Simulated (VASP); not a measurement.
Input for VASP

INCAR:
```
SYSTEM = Na2S
PREC = Accurate
ENCUT = 400
EDIFF = 1E-6
NELM = 100
ALGO = Normal
LREAL = .FALSE.
LASPH = .TRUE.
ISMEAR = 0
SIGMA = 0.05
GGA = PE
LWAVE = .FALSE.
LCHARG = .FALSE.
ISIF = 2
```

### POSCAR
```
Na2S
1
    0.0000000000     3.3354616416     3.3354011860
    3.3354374629     0.0000000000     3.3354621538
    3.3354158514     3.3353662950     0.0000000000
Na S
2 1
Direct
  0.2500000000   0.2500000000   0.2500000000
  0.7500000000   0.7500000000   0.7500000000
  0.0000000000   0.0000000000   0.0000000000
```

**KPOINTS**
```
Automatic mesh
0
Gamma
5 5 5
0 0 0
```

POTCAR, in this order: Na_pv S (PBE.64 set). Program: vasp_std.

Question: One choice in this input is risky. Which, and does it do harm here?

Answer: The risk: the lattice vectors carry noise near SYMPREC. Here it does no harm: the run (PBE GGA, plane waves, VASP's PBE PAW potentials (set 64)) converges to the same energy and pressure as with the safe setting.
### OSZICAR
```
       N       E                     dE             d eps       ncg     rms          rms(c)
DAV:   1     0.134453167534E+03    0.13445E+03   -0.94359E+03   280   0.124E+03
DAV:   2     0.469875271024E-01   -0.13441E+03   -0.13091E+03   298   0.336E+02
DAV:   3    -0.106075940610E+02   -0.10655E+02   -0.10610E+02   340   0.941E+01
DAV:   4    -0.108290712356E+02   -0.22148E+00   -0.22124E+00   334   0.141E+01
DAV:   5    -0.108329778912E+02   -0.39067E-02   -0.39063E-02   366   0.195E+00    0.364E+00
DAV:   6    -0.100018458495E+02    0.83113E+00   -0.18739E+00   296   0.654E+00    0.285E+00
DAV:   7    -0.995195387762E+01    0.49892E-01   -0.22606E-01   304   0.235E+00    0.190E+00
DAV:   8    -0.996125386569E+01   -0.93000E-02   -0.19866E-02   286   0.127E+00    0.640E-01
DAV:   9    -0.996110361057E+01    0.15026E-03   -0.53540E-04   370   0.191E-01    0.485E-01
DAV:  10    -0.996306035340E+01   -0.19567E-02   -0.50901E-03   280   0.414E-01    0.177E-01
DAV:  11    -0.996303957798E+01    0.20775E-04   -0.11350E-04   346   0.915E-02    0.922E-02
DAV:  12    -0.996307887240E+01   -0.39294E-04   -0.11443E-04   280   0.819E-02    0.385E-02
DAV:  13    -0.996308110540E+01   -0.22330E-05   -0.96869E-06   310   0.196E-02    0.135E-02
DAV:  14    -0.996308072629E+01    0.37910E-06   -0.10729E-06   224   0.906E-03
   1 F= -.99630807E+01 E0= -.99630807E+01  d E =-.261994E-16
```

The compound is Na2S in the antifluorite structure. The cell was not relaxed at this level.
